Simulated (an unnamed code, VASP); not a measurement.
# AlGaAs2 (GaAs/AlAs (001) superlattice, 12 and 12 atomic planes, on GaAs) in two plane-wave programs, part 2 of 2

Wanted: the spread between two codes on one cell, functional and k mesh. Of the first pair: The structure shown is the start of the unnamed-code relaxation below; VASP solves that cell, so the two are compared at the walk's first step.

VASP 6.6.1 and the unnamed code.

So far. Step 3 (VASP: single point, PBE, start cell, pair 1): The run ends at a pressure of 0.09 GPa, with forces up to 0.59 eV/Å.

**4. Differences**

Known differences besides the potentials themselves: the data sets hold 1104 valence electrons in the unnamed code (on its default PAW (the set named soft_2) files) and 624 in VASP; the cutoff is 420 eV in the unnamed code and 400 eV in VASP (PREC = Accurate, projectors in real space). Total energies have different zeros and are not compared.

Forces on 9 of the 96 atoms, those with the largest forces and the largest differences (eV/Å; atoms numbered as in POSCAR):

```tsv
atom	unnamed code x, y, z	VASP x, y, z
As25	0.244, -0.214, 0.349	0.249, -0.217, 0.352
As33	-0.292, 0.194, -0.396	-0.293, 0.198, -0.400
As48	0.050, 0.528, -0.237	0.056, 0.536, -0.238
As61	0.040, 0.048, 0.200	0.031, 0.048, 0.196
As71	0.048, -0.120, -0.392	0.046, -0.127, -0.399
Al73	-0.064, 0.367, -0.379	-0.064, 0.369, -0.381
Al79	-0.436, -0.001, -0.237	-0.439, -0.001, -0.238
Al89	-0.068, 0.118, 0.451	-0.068, 0.119, 0.455
Al94	-0.142, -0.233, 0.430	-0.142, -0.236, 0.432
```

The forces differ by 2.6 meV/Å r.m.s., which is 1.5 % of the r.m.s. force of 0.174 eV/Å (both taken over all components).

**5. The unnamed code: relaxation, PBE**

This run makes the geometry at which the two programs are then compared. The cell compared in this pair holds 2254.53 Å³, against 2269.43 Å³ for the pair before.

The structure compared here is the end of the unnamed-code relaxation.

This is the run of step 2 again, met here at its other cell.

**6. VASP: single point, PBE, cell relaxed in part, pair 2**

The same cell, functional, mesh and smearing now go to VASP, with its own data sets.

INCAR

```
SYSTEM = AlGaAs2
PREC = Accurate
ENCUT = 500
EDIFF = 1E-06
NELM = 120
ISMEAR = -1
SIGMA = 0.025
LREAL = Auto
ALGO = Normal
GGA = PE
NBANDS = 384
LORBIT = 11
LWAVE = .FALSE.
LCHARG = .FALSE.
ISIF = 2
LASPH = .TRUE.
GGA_COMPAT = .FALSE.
EFERMI = MIDGAP
KPAR = 4
```

POSCAR

```
AlGaAs2
1.0
    8.1175900000      0.0000000000      0.0000000000
    0.0000000000      8.1175900000      0.0000000000
    0.0000000000      0.0000000000     34.2138080000
Ga As Al
24 48 24
Direct
    0.9998500000      0.9994100000      0.0002300000
    0.2497700000      0.2493400000      0.0837100000
    0.2498400000      0.7494300000      0.0837300000
    0.4998600000      0.9995700000      0.0002000000
    0.9999400000      0.9994600000      0.1672300000
    0.2499000000      0.2496000000      0.2507200000
    0.2500300000      0.7496700000      0.2507200000
    0.4999700000      0.9995300000      0.1672100000
    0.9998900000      0.9998000000      0.3342200000
    0.2502500000      0.2496000000      0.4177300000
    0.2502400000      0.7497300000      0.4176800000
    0.4999900000      0.9998600000      0.3342100000
    0.4998100000      0.4994800000      0.0002400000
    0.7497300000      0.7494300000      0.0837000000
    0.7498400000      0.2494500000      0.0837300000
    0.9998800000      0.4994400000      0.0002300000
    0.4998100000      0.4994800000      0.1672200000
    0.7500500000      0.7494600000      0.2507300000
    0.7500100000      0.2495500000      0.2507100000
    0.9998900000      0.4995900000      0.1672100000
    0.5000300000      0.4997500000      0.3342100000
    0.7501600000      0.7496100000      0.4177300000
    0.7503200000      0.2496700000      0.4177000000
    0.0001300000      0.4998400000      0.3342400000
    0.2498700000      0.9993800000      0.0419500000
    0.4998300000      0.2494900000      0.1254500000
    0.4998400000      0.7494700000      0.1254700000
    0.7498100000      0.9994700000      0.0419500000
    0.2499900000      0.9996100000      0.2089600000
    0.4999900000      0.2497800000      0.2924600000
[... 60 atom lines left out ...]
    0.7501800000      0.2495100000      0.7505700000
    0.0002800000      0.4995000000      0.6673900000
    0.4999900000      0.4995800000      0.8337400000
    0.7499400000      0.7496100000      0.9168800000
    0.7499300000      0.2496000000      0.9169000000
    0.0000000000      0.4996000000      0.8337200000
```

KPOINTS

```
Automatic mesh
0
Gamma
2 2 1
0 0 0
```

Potentials, in the order of the species: Ga_d, As and Al (PBE family, release 64).

Command:

```
$ mpirun -np 8 vasp_std
```

Numbers of over 12 decimals in the logs are rounded to 6 here.

Output:

```text
[banner, memory and clock lines left out]
running    8 mpi-ranks, on    1 nodes
[...]
[... a notice as in an earlier step ...]

 LDA part: xc-table for (Slater+PW92), standard interpolation
 POSCAR, INCAR and KPOINTS ok, starting setup
[...]
entering main loop
       N       E                     dE             d eps       ncg     rms          rms(c)
DAV:   1     0.606964032179E+04    0.60696E+04   -0.22673E+05  3104   0.178E+03
DAV:   2     0.908450030764E+03   -0.51612E+04   -0.49854E+04  3416   0.462E+02
DAV:   3    -0.285464775113E+03   -0.11939E+04   -0.10973E+04  3848   0.188E+02
DAV:   4    -0.423478795678E+03   -0.13801E+03   -0.13510E+03  4008   0.556E+01
[...]
DAV:  15    -0.421743494485E+03   -0.10336E-04   -0.73101E-05  3608   0.595E-02    0.484E-03
DAV:  16    -0.421743499222E+03   -0.47366E-05   -0.36482E-05  3872   0.195E-02    0.330E-03
DAV:  17    -0.421743500022E+03   -0.79987E-06   -0.36369E-06  2416   0.570E-03
   1 F= -.42174350E+03 E0= -.42174350E+03  d E =-.950742E-07
```

From OUTCAR (step 6):

```text
  FREE ENERGIE OF THE ION-ELECTRON SYSTEM (eV)
  ---------------------------------------------------
  free  energy   TOTEN  =      -421.7435000215 eV

  energy  without entropy=     -421.7434999264  energy(sigma->0) =     -421.74349997
```

The run ends at a pressure of 0.57 GPa, with forces up to 0.0077 eV/Å.

**7. Comparison**

What differs besides the data sets and the points named for the pairs above, as far as they apply: the data sets hold 1104 valence electrons in the unnamed code (on its default PAW (the set named soft_2) files) and 624 in VASP; the cutoff is 420 eV in the unnamed code and 500 eV in VASP (PREC = Accurate, projectors in real space). Total energies have different zeros and are not compared.

Both answers:

```tsv
quantity	unnamed code	VASP	difference
pressure (GPa)	0.41	0.57	-0.16
gap on the k mesh (eV)	0.779	0.783	-0.004
```

The largest component of a force difference here is 7 meV/Å. A gap on the mesh is an upper bound, since the band edges may lie between its points.

**8. Summary of results**

```yaml
r_m_s_force_difference_single_point_pbe_start_cell_pair_1: 2.6 meV/Å
difference_in_gap_on_the_k_mesh_single_point_pbe_cell_relaxed_in_part_pair_2: -0.0038 eV
```

In words: The r.m.s. force difference is 2.6 meV/Å (single point, PBE, start cell, pair 1), within the 12 meV/Å picked in this series as the mark of a large difference. The data sets hold unlike numbers of valence electrons (1104 in the unnamed code and 624 in VASP), so part of the differences may come from the potentials. How closely two codes agree says nothing of how well the functional describes the real material.

[Lines on the potential files, build, host, timing and source positions are cut from VASP's logs without a mark.]

[Logs are printed without paths, hosts, clocks, repeated set-up lines and the standing remarks that a program may print on its own settings, such as how far it seeks lower states.]

[Hosts, paths, dates, database ids (printed as entryN), source tags and the programs' standing remarks are cut or masked in the printed files.]

[VASP runs that did not converge can be left out without a line of their own.]
